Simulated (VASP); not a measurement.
# MnZn (F-43m) in VASP: further runs

The runs below take MnZn through single point, relaxation of cell and atoms, with PBEsol.

All numbers are computed with VASP 6.6.1; they aren't measurements. Logs are shortened: lines on timing, memory, paths and dates and some standing lists are left out, and cuts for length are marked.

**1. The cell of the first run**

The structure is cubic, space group F-43m (No. 216). The conventional cell has a = 5.669 Å, b = 5.669 Å, c = 5.669 Å, α = 90.00°, β = 90.00°, γ = 90.00°. Zn (site symmetry -43m) has 4 Mn at 2.45 Å within 3.2 Å. Mn (site symmetry -43m) has 4 Zn at 2.45 Å within 3.2 Å.

**2. Single point, PBEsol, collinear spin, ferromagnetic start**

INCAR

```
SYSTEM = MnZn
  PREC = Accurate
  ENCUT = 500
  EDIFF = 1E-6
  ISMEAR = 1
  SIGMA = 0.05
  LREAL = .FALSE.
  LASPH = .TRUE.
  NELM = 200
  ALGO = Normal
  ISIF = 2
  LWAVE = .FALSE.
  LCHARG = .FALSE.
  ISPIN = 2
  MAGMOM = 0 4
  LORBIT = 11
  LMAXMIX = 4
  GGA = PS
  NBANDS = 24
  GGA_COMPAT = .FALSE.
```

KPOINTS

```
Automatic mesh
0
G
  6 6 6
  0 0 0
```

POSCAR

```
MnZn
1.0
    0.0000000000      2.8343278100      2.8343278100
    2.8343278100      0.0000000000      2.8343278100
    2.8343278100      2.8343278100      0.0000000000
Zn Mn
1 1
Direct
    0.0000000000      0.0000000000      0.0000000000
    0.2500000000      0.2500000000      0.2500000000
```

Potentials or basis: VASP PAW PBE potentials, release 64 (Zn, Mn_pv).

Started as:

```bash
cat potpaw_PBE.64/Zn/POTCAR potpaw_PBE.64/Mn_pv/POTCAR > POTCAR
mpirun -np 1 vasp_std > vasp.out
```

OUTCAR:

```text
SYSTEM = MnZn
   PREC = Accurate
   ENCUT = 500
   EDIFF = 1E-6
   ISMEAR = 1
   LREAL = .FALSE.
   LASPH = .TRUE.
   NELM = 200
   ISIF = 2
   ISPIN = 2
   LORBIT = 11
   GGA = PS

 ion  position               nearest neighbor table
   1  0.000  0.000  0.000-   2 2.45   2 2.45   2 2.45   2 2.45
   2  0.250  0.250  0.250-   1 2.45   1 2.45   1 2.45   1 2.45

  LATTYP: Found a face centered cubic cell.
 ALAT       =     5.6686556200

  Lattice vectors:

 A1 = (   0.0000000000,   2.8343278100,   2.8343278100)
 A2 = (   2.8343278100,   0.0000000000,   2.8343278100)
 A3 = (   2.8343278100,   2.8343278100,   0.0000000000)

Analysis of symmetry for initial positions (statically):
=====================================================================
 Subroutine PRICEL returns:
 Original cell was already a primitive cell.

 Routine SETGRP: Setting up the symmetry group for a
 face centered cubic supercell.

 Subroutine GETGRP returns: Found 24 space group operations
 (whereof 24 operations were pure point group operations)
 out of a pool of 48 trial point group operations.

The static configuration has the point symmetry T_d .

Analysis of symmetry for dynamics (positions and initial velocities):
=====================================================================
 Subroutine PRICEL returns:
 Original cell was already a primitive cell.

 Routine SETGRP: Setting up the symmetry group for a
 face centered cubic supercell.

 Subroutine GETGRP returns: Found 24 space group operations
 (whereof 24 operations were pure point group operations)
 out of a pool of 48 trial point group operations.

The dynamic configuration has the point symmetry T_d .

Analysis of structural, dynamic, and magnetic symmetry:
=====================================================================
 Subroutine PRICEL returns:
 Original cell was already a primitive cell.

 Routine SETGRP: Setting up the symmetry group for a
 face centered cubic supercell.

 Subroutine GETGRP returns: Found 24 space group operations
 (whereof 24 operations were pure point group operations)
 out of a pool of 48 trial point group operations.

The overall configuration has the point symmetry T_d .

 Subroutine INISYM returns: Found 24 space group operations
 (whereof 24 operations are pure point group operations),
 and found     1 'primitive' translations

----------------------------------------------------------------------------------------

                                     Primitive cell

  volume of cell :      45.5387

  direct lattice vectors                    reciprocal lattice vectors
     0.000000000  2.834327810  2.834327810    -0.176408670  0.176408670  0.176408670
     2.834327810  0.000000000  2.834327810     0.176408670 -0.176408670  0.176408670
     2.834327810  2.834327810  0.000000000     0.176408670  0.176408670 -0.176408670

  length of vectors
     4.008344829  4.008344829  4.008344829     0.305548780  0.305548780  0.305548780

  position of ions in fractional coordinates (direct lattice)
     0.000000000  0.000000000  0.000000000
     0.250000000  0.250000000  0.250000000

  ion indices of the primitive-cell ions
   primitive index   ion index
                 1           1
                 2           2

----------------------------------------------------------------------------------------

 KPOINTS: Automatic mesh

Automatic generation of k-mesh.
 Grid dimensions read from file:
 generate k-points for:    6    6    6

 Generating k-lattice:

  Cartesian coordinates                     Fractional coordinates (reciprocal lattice)
    -0.029401445  0.029401445  0.029401445     0.166666667  0.000000000  0.000000000
     0.029401445 -0.029401445  0.029401445     0.000000000  0.166666667  0.000000000
     0.029401445  0.029401445 -0.029401445     0.000000000  0.000000000  0.166666667

  Length of vectors
     0.050924797  0.050924797  0.050924797

  Shift w.r.t. Gamma in fractional coordinates (k-lattice)
     0.000000000  0.000000000  0.000000000

 Subroutine IBZKPT returns following result:
 ===========================================

 Found     16 irreducible k-points:

 Following reciprocal coordinates:
            Coordinates               Weight
  0.000000  0.000000  0.000000      1.000000
  0.166667  0.000000  0.000000      8.000000
  0.333333  0.000000  0.000000      8.000000
  0.500000  0.000000  0.000000      4.000000
  0.166667  0.166667  0.000000      6.000000
  0.333333  0.166667  0.000000     24.000000
[... 8 lines left out ...]
 -0.333333  0.333333  0.166667     24.000000
 -0.333333  0.500000  0.166667     12.000000
   k-points           NKPTS =     16   k-points in BZ     NKDIM =     16   number of bands    NBANDS=     24
   number of dos      NEDOS =    301   number of ions     NIONS =      2
   total plane-waves  NPLWV =  27000
   dimension x,y,z NGX =    30 NGY =   30 NGZ =   30
   dimension x,y,z NGXF=    60 NGYF=   60 NGZF=   60
   ions per type =               1   1
   NGX,Y,Z   is equivalent  to a cutoff of  12.44, 12.44, 12.44 a.u.
   NGXF,Y,Z  is equivalent  to a cutoff of  24.88, 24.88, 24.88 a.u.
 SYSTEM =  MnZn
   PREC   = accura    normal or accurate (medium, high low for compatibility)
   ISTART =      0    job   : 0-new  1-cont  2-samecut
   ICHARG =      2    charge: 1-file 2-atom 10-const
   ISPIN  =      2    spin polarized calculation?
   LNONCOLLINEAR =      F non collinear calculations
   LSORBIT =      F    spin-orbit coupling
   LASPH  =      T    aspherical Exc in radial PAW
   ENCUT  =  500.0 eV  36.75 Ry    6.06 a.u.   7.31  7.31  7.31*2*pi/ulx,y,z
   NELM   =    200;   NELMIN=  2; NELMDL= -5     # of ELM steps
   EDIFF  = 0.1E-05   stopping-criterion for ELM
   LREAL  =      F    real-space projection
   EDIFFG = 0.1E-04   stopping-criterion for IOM
   NSW    =      0    number of steps for IOM
   IBRION =     -1    ionic relax: 0-MD 1-quasi-New 2-CG
   NFREE  =      0    steps in history (QN), initial steepest desc. (CG)
   ISIF   =      2    stress and relaxation
   ISYM   =      2    0-nonsym 1-usesym 2-fastsym
   POTIM  = 0.5000    time-step for ionic-motion
   TEBEG  =    0.0;   TEEND  =   0.0 temperature during run
   PSTRESS=    0.0 pullay stress
   NELECT =      25.0000    total number of electrons
   NUPDOWN=      -1.0000    fix difference up-down
   EMIN   =  10.00;   EMAX   =-10.00  energy-range for DOS
   EFERMI =   0.00;   METHOD = LEGACY
   ISMEAR =     1;   SIGMA  =   0.05  broadening in eV -4-tet -1-fermi 0-gaus
   EFERMI_NEDOS =   21; number of points for ismear=-14 and -15
   IALGO  =     38    algorithm
   IMIX   =      4    mixing-type and parameters
     AMIX     =   0.40;   BMIX     =  1.00
     AMIX_MAG =   1.60;   BMIX_MAG =  1.00
  volume/ion in A,a.u.               =      22.77       153.66
  Fermi-wavevector in a.u.,A,eV,Ry     =   1.340483  2.533146 24.448249  1.796896
  Thomas-Fermi vector in A             =   2.468793
   LORBIT       =     11    0 simple, 1 ext, 2 COOP (PROOUT), +10 PAW based schemes
   GGA     = PS    functional components
   LHFCALC =     F    Hartree Fock is set to
   AEXX    =    0.0000 exact exchange contribution
   IVDW    =     0    specifies the selected vdW correction
   LEPSILON=     F    determine dielectric tensor
   LRPA    =     F    only Hartree local field effects (RPA)
 spin polarized calculation
 Methfessel and Paxton  Order N= 1 SIGMA  =   0.05
  energy-cutoff  :      500.00
  volume of cell :       45.54
 maximum number of plane-waves:      1173
 NGX is ok and might be reduce to    30
   NGX = 15   NGY = 15   NGZ = 15

 number of electron      25.0000009 magnetization       4.1772618

 Free energy of the ion-electron system (eV)
  ---------------------------------------------------
  ext. energy  EPLUGINS =         0.00000000
  ---------------------------------------------------
  free energy    TOTEN  =        -8.49805656 eV

  energy without entropy =       -8.49844884  energy(sigma->0) =       -8.49818732

 E-fermi :   1.9727     XC(G=0):  -9.6770

 val. band max:        1.9117649842   @ k =  -0.3333   0.1667   0.0000
 cond. band min:       1.9915429173   @ k =   0.5000   0.1667   0.0000
 fundamental gap:      0.0797779331
 Fermi energy:         1.9726988490

 spin component 1

 k-point     1 :       0.0000    0.0000    0.0000
  band No.  band energies     occupation
      1     -48.1000      1.00000
      2     -48.1000      1.00000
      3     -48.1000      1.00000
      4      -5.3441      1.00000
      5      -5.3441      1.00000
      6      -5.3441      1.00000
[... 16 lines left out ...]
     23      14.9492      0.00000
     24      14.9492      0.00000

 k-point     2 :       0.1667    0.0000    0.0000
  band No.  band energies     occupation
      1     -48.1007      1.00000
      2     -48.1002      1.00000
      3     -48.1002      1.00000
      4      -5.3626      1.00000
      5      -5.3455      1.00000
      6      -5.3455      1.00000
[... 16 lines left out ...]
     23      13.8768      0.00000
     24      13.9111      0.00000

 k-point     3 :       0.3333    0.0000    0.0000
  band No.  band energies     occupation
      1     -48.1018      1.00000
      2     -48.1004      1.00000
      3     -48.1004      1.00000
      4      -5.3878      1.00000
      5      -5.3391      1.00000
      6      -5.3391      1.00000
[... 16 lines left out ...]
     23      15.2439      0.00000
     24      15.8474      0.00000
[... 298 lines left out ...]
 k-point    15 :      -0.3333    0.3333    0.1667
  band No.  band energies     occupation
      1     -48.1020      1.00000
      2     -48.1013      1.00000
      3     -48.1007      1.00000
      4      -5.3810      1.00000
      5      -5.3561      1.00000
      6      -5.3315      1.00000
[... 16 lines left out ...]
     23      17.3358      0.00000
     24      18.9828      0.00000

 k-point    16 :      -0.3333    0.5000    0.1667
  band No.  band energies     occupation
      1     -48.1021      1.00000
      2     -48.1013      1.00000
      3     -48.1010      1.00000
      4      -5.4044      1.00000
      5      -5.3370      1.00000
      6      -5.3313      1.00000
[... 16 lines left out ...]
     23      19.9042      0.00000
     24      19.9790      0.00000
 Fermi energy:         1.9726988490

 spin component 2

 k-point     1 :       0.0000    0.0000    0.0000
  band No.  band energies     occupation
      1     -44.0526      1.00000
      2     -44.0526      1.00000
      3     -44.0526      1.00000
      4      -5.2615      1.00000
      5      -5.2615      1.00000
      6      -5.2615      1.00000
[... 16 lines left out ...]
     23      15.3110      0.00000
     24      15.3110      0.00000

 k-point     2 :       0.1667    0.0000    0.0000
  band No.  band energies     occupation
      1     -44.0535      1.00000
      2     -44.0528      1.00000
      3     -44.0528      1.00000
      4      -5.2713      1.00000
      5      -5.2574      1.00000
      6      -5.2574      1.00000
[... 16 lines left out ...]
     23      14.4079      0.00000
     24      14.4803      0.00000

 k-point     3 :       0.3333    0.0000    0.0000
  band No.  band energies     occupation
      1     -44.0550      1.00000
      2     -44.0530      1.00000
      3     -44.0530      1.00000
      4      -5.2955      1.00000
      5      -5.2499      1.00000
      6      -5.2498      1.00000
[... 16 lines left out ...]
     23      15.8558      0.00000
     24      16.2972      0.00000
[... 298 lines left out ...]
 k-point    15 :      -0.3333    0.3333    0.1667
  band No.  band energies     occupation
      1     -44.0553      1.00000
      2     -44.0544      1.00000
      3     -44.0536      1.00000
      4      -5.2815      1.00000
      5      -5.2663      1.00000
      6      -5.2328      1.00000
[... 16 lines left out ...]
     23      17.7597      0.00000
     24      19.6322      0.00000

 k-point    16 :      -0.3333    0.5000    0.1667
  band No.  band energies     occupation
      1     -44.0554      1.00000
      2     -44.0543      1.00000
      3     -44.0538      1.00000
      4      -5.3065      1.00000
      5      -5.2473      1.00000
      6      -5.2377      1.00000
[... 16 lines left out ...]
     23      20.4260      0.00000
     24      20.5483      0.00000

------------------------ aborting loop because EDIFF is reached ----------------------------------------

  FORCE on cell =-STRESS in cart. coord.  units (eV):
  Direction    XX          YY          ZZ          XY          YZ          ZX
  --------------------------------------------------------------------------------------
  -------------------------------------------------------------------------------------
  Total        0.0373891      0.0373891      0.0373891      0.0000000      0.0000000      0.0000000
  in kB        1.3154516      1.3154516      1.3154516      0.0000000      0.0000000      0.0000000
  external PRESSURE =       1.3154516 kB  Pullay stress =       0.0000000 kB

 VOLUME and BASIS-vectors are now :
 -----------------------------------------------------------------------------
  energy-cutoff  :      500.00
  volume of cell :       45.54
      direct lattice vectors                 reciprocal lattice vectors
     0.000000000  2.834327810  2.834327810    -0.176408670  0.176408670  0.176408670
     2.834327810  0.000000000  2.834327810     0.176408670 -0.176408670  0.176408670
     2.834327810  2.834327810  0.000000000     0.176408670  0.176408670 -0.176408670

 POSITION                                       TOTAL-FORCE (eV/Angst)
 -----------------------------------------------------------------------------------
      0.00000      0.00000      0.00000         0.000000      0.000000      0.000000
      1.41716      1.41716      1.41716        -0.000000     -0.000000     -0.000000
 -----------------------------------------------------------------------------------
    total drift:                               -0.000000     -0.000000     -0.000000

  FREE ENERGIE OF THE ION-ELECTRON SYSTEM (eV)
  ---------------------------------------------------
  free  energy   TOTEN  =        -8.4980565566 eV

  energy  without entropy=       -8.4984488360  energy(sigma->0) =       -8.49818732

 total charge

# of ion       s       p       d       tot
------------------------------------------
    1        0.778   0.371   9.699  10.848
    2        0.359   6.136   4.959  11.454
--------------------------------------------------
tot          1.136   6.507  14.658  22.302

 magnetization (x)

# of ion       s       p       d       tot
------------------------------------------
    1       -0.036   0.012   0.052   0.028
    2        0.071   0.020   3.826   3.917
--------------------------------------------------
tot          0.035   0.032   3.878   3.945
```

Run time: 29 s. Hardware: 1 thread of Intel Xeon Platinum 8488C (Sapphire Rapids), shared host; peak memory 0.19 GiB.

Results:

- Free energy: -8.4981 eV
- Pressure: 0.1 GPa
- Net moment: 4.18 μB per cell
- Site moments: Zn +0.03; Mn +3.92 μB
- Valence electrons inside the program's atomic spheres: Zn 10.85; Mn 11.45

Caveat: the PAW data sets were made with another functional, which shifts forces and pressure a little.

[end of part 1 of 2]
